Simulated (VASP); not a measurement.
These are MS2 meta-GGA, VASP's PBE PAW potentials (set 64) (plane waves; VASP) values and carry that method's errors.

VASP ran on this input.

**KPOINTS**
```
Automatic mesh
0
Gamma
8 8 8
0 0 0
```

### INCAR
```
! general
SYSTEM =YN
PREC   =Accurate
ENCUT  =520
LREAL  =F
LASPH  =T

! electronic loop
EDIFF  =1E-6
NELM   =100
ALGO   =Normal
LMAXMIX=4
LMIXTAU=T

! smearing
ISMEAR =0
SIGMA  =0.05

! functional
METAGGA=MS2

! ions
IBRION =2
NSW    =60
ISIF   =3
EDIFFG =-0.01

! output
LWAVE  =F
LCHARG =F
```

POSCAR:
```
YN
1
    0.0000000000     2.4400000000     2.4400000000
    2.4400000000     0.0000000000     2.4400000000
    2.4400000000     2.4400000000     0.0000000000
Y N
1 1
Direct
  0.0000000000   0.0000000000   0.0000000000
  0.5000000000   0.5000000000   0.5000000000
```

POTCAR, in this order: Y_sv N (PBE.64 set). Program: vasp_std.

Output

### OSZICAR
```
       N       E                     dE             d eps       ncg     rms          rms(c)
DAV:   1     0.327500845564E+02    0.32750E+02   -0.83685E+03   704   0.128E+03
DAV:   2    -0.399870990820E+02   -0.72737E+02   -0.66083E+02   888   0.248E+02
DAV:   3    -0.438940425628E+02   -0.39069E+01   -0.37042E+01   968   0.475E+01
DAV:   4    -0.439885184527E+02   -0.94476E-01   -0.94384E-01   836   0.695E+00
DAV:   5    -0.439918604178E+02   -0.33420E-02   -0.33415E-02   988   0.902E-01    0.421E+01
DAV:   6    -0.159482174404E+02    0.28044E+02   -0.66576E+01   820   0.451E+01    0.261E+01
DAV:   7    -0.231822303045E+02   -0.72340E+01   -0.13434E+01   884   0.239E+01    0.219E+01
DAV:   8    -0.167191327126E+02    0.64631E+01   -0.18471E+01  1184   0.261E+01    0.160E+01
DAV:   9    -0.167926736104E+02   -0.73541E-01   -0.57403E-01   824   0.629E+00    0.161E+01
DAV:  10    -0.163286499233E+02    0.46402E+00   -0.31428E-01  1108   0.312E+00    0.179E+01
DAV:  11    -0.215147987820E+02   -0.51861E+01   -0.25748E+01  1064   0.338E+01    0.119E+01
DAV:  12    -0.209612064432E+02    0.55359E+00   -0.89937E-01   776   0.898E+00    0.905E+00
DAV:  13    -0.208394441179E+02    0.12176E+00   -0.19351E-01   772   0.574E+00    0.562E+00
DAV:  14    -0.207940862732E+02    0.45358E-01   -0.20355E-02  1084   0.110E+00    0.523E+00
DAV:  15    -0.208604123914E+02   -0.66326E-01   -0.33240E-02   712   0.231E+00    0.499E+00
DAV:  16    -0.207576446633E+02    0.10277E+00   -0.33440E-02   940   0.193E+00    0.475E+00
DAV:  17    -0.207500488659E+02    0.75958E-02   -0.12794E-01   728   0.437E+00    0.237E+00
DAV:  18    -0.207019719569E+02    0.48077E-01   -0.49185E-02   892   0.143E+00    0.157E+00
DAV:  19    -0.207325914090E+02   -0.30619E-01   -0.22833E-02  1000   0.109E+00    0.173E+00
DAV:  20    -0.206997598233E+02    0.32832E-01   -0.37412E-02  1040   0.159E+00    0.729E-01
DAV:  21    -0.206955476059E+02    0.42122E-02   -0.37389E-03  1104   0.412E-01    0.507E-01
DAV:  22    -0.206954857079E+02    0.61898E-04   -0.16046E-03   984   0.327E-01    0.292E-01
DAV:  23    -0.206952566268E+02    0.22908E-03   -0.92608E-04   820   0.307E-01    0.582E-02
DAV:  24    -0.206953948457E+02   -0.13822E-03   -0.18018E-04   752   0.188E-01    0.591E-02
DAV:  25    -0.206954295124E+02   -0.34667E-04   -0.13406E-04   964   0.758E-02    0.559E-02
DAV:  26    -0.206954219182E+02    0.75943E-05   -0.98704E-06   864   0.372E-02    0.426E-02
DAV:  27    -0.206954006358E+02    0.21282E-04   -0.19883E-05   960   0.420E-02    0.167E-02
DAV:  28    -0.206954030384E+02   -0.24026E-05   -0.19560E-06   664   0.149E-02    0.106E-02
DAV:  29    -0.206953958808E+02    0.71576E-05   -0.23776E-06   764   0.156E-02    0.502E-03
DAV:  30    -0.206953980569E+02   -0.21761E-05   -0.29654E-07   368   0.615E-03    0.361E-03
DAV:  31    -0.206953956696E+02    0.23873E-05   -0.80123E-08   356   0.375E-03    0.176E-03
DAV:  32    -0.206953960710E+02   -0.40137E-06   -0.21890E-08   360   0.179E-03
   1 F= -.20695396E+02 E0= -.20695396E+02  d E =-.206954E+02
       N       E                     dE             d eps       ncg     rms          rms(c)
DAV:   1    -0.206968462110E+02   -0.14505E-02   -0.38699E-02   696   0.188E+00    0.448E-01
DAV:   2    -0.206957308339E+02    0.11154E-02   -0.47858E-03   868   0.702E-01    0.204E-01
DAV:   3    -0.206956473162E+02    0.83518E-04   -0.25428E-03   896   0.327E-01    0.203E-01
DAV:   4    -0.206953085744E+02    0.33874E-03   -0.85143E-04  1028   0.234E-01    0.122E-01
DAV:   5    -0.206956504430E+02   -0.34187E-03   -0.17661E-03   924   0.220E-01    0.741E-02
DAV:   6    -0.206953237141E+02    0.32673E-03   -0.94611E-04  1124   0.198E-01    0.112E-02
DAV:   7    -0.206953279547E+02   -0.42407E-05   -0.23142E-05   744   0.670E-02    0.110E-02
DAV:   8    -0.206953255653E+02    0.23894E-05   -0.26567E-06   768   0.237E-02    0.556E-03
DAV:   9    -0.206953241219E+02    0.14434E-05   -0.13874E-06   684   0.861E-03    0.474E-03
DAV:  10    -0.206953239368E+02    0.18509E-06   -0.19222E-07   352   0.548E-03
   2 F= -.20695324E+02 E0= -.20695324E+02  d E =0.721341E-04
       N       E                     dE             d eps       ncg     rms          rms(c)
DAV:   1    -0.206960243596E+02   -0.70024E-03   -0.14925E-02   704   0.117E+00    0.280E-01
DAV:   2    -0.206955855786E+02    0.43878E-03   -0.18542E-03   868   0.437E-01    0.126E-01
DAV:   3    -0.206955980989E+02   -0.12520E-04   -0.98189E-04   916   0.203E-01    0.126E-01
DAV:   4    -0.206954525698E+02    0.14553E-03   -0.34129E-04  1040   0.148E-01    0.754E-02
DAV:   5    -0.206955799066E+02   -0.12734E-03   -0.67063E-04   908   0.134E-01    0.454E-02
DAV:   6    -0.206954556163E+02    0.12429E-03   -0.35074E-04  1100   0.120E-01    0.697E-03
DAV:   7    -0.206954518835E+02    0.37327E-05   -0.89571E-06   756   0.413E-02    0.661E-03
DAV:   8    -0.206954533699E+02   -0.14863E-05   -0.10193E-06   508   0.150E-02    0.347E-03
DAV:   9    -0.206954538848E+02   -0.51488E-06   -0.49468E-07   376   0.543E-03
   3 F= -.20695454E+02 E0= -.20695454E+02  d E =-.578138E-04
```

File OUTCAR:
```
------------------------ aborting loop because EDIFF is reached ----------------------------------------
  FORCE on cell =-STRESS in cart. coord.  units (eV):
  Direction    XX          YY          ZZ          XY          YZ          ZX
  --------------------------------------------------------------------------------------
  Total        0.0112715      0.0112715      0.0112715      0.0000000      0.0000000     -0.0000000
  in kB        0.6204319      0.6204319      0.6204319      0.0000000      0.0000000     -0.0000000
  external PRESSURE =       0.6204319 kB  Pullay stress =       0.0000000 kB
  volume of cell :       29.11
      direct lattice vectors                 reciprocal lattice vectors
    -0.000000000  2.441493848  2.441493848    -0.204792652  0.204792652  0.204792652
     2.441493848  0.000000000  2.441493848     0.204792652 -0.204792652  0.204792652
     2.441493848  2.441493848  0.000000000     0.204792652  0.204792652 -0.204792652
 POSITION                                       TOTAL-FORCE (eV/Angst)
 -----------------------------------------------------------------------------------
      0.00000      0.00000      0.00000         0.000000      0.000000     -0.000000
      2.44149      2.44149      2.44149        -0.000000     -0.000000      0.000000
 -----------------------------------------------------------------------------------
    total drift:                                0.000000      0.000000      0.000000
  FREE ENERGIE OF THE ION-ELECTRON SYSTEM (eV)
  ---------------------------------------------------
  free  energy   TOTEN  =       -20.6954538848 eV

  energy  without entropy=      -20.6954538846  energy(sigma->0) =      -20.69545388

 reached required accuracy - stopping structural energy minimisation
```
(Selected blocks of OUTCAR.)

File CONTCAR:
```
YN
   1.00000000000000
    -0.0000000000000000    2.4414938477654671    2.4414938477654671
     2.4414938477654671    0.0000000000000000    2.4414938477654671
     2.4414938477654671    2.4414938477654671    0.0000000000000000
  Y               N
     1     1
Direct
     0.0000000000000000    0.0000000000000000    0.0000000000000000
     0.5000000000000000    0.5000000000000000    0.5000000000000000
```

The compound is YN in the rock salt structure. This run relaxes it. Symmetry was kept, so distortions that lower it aren't found.
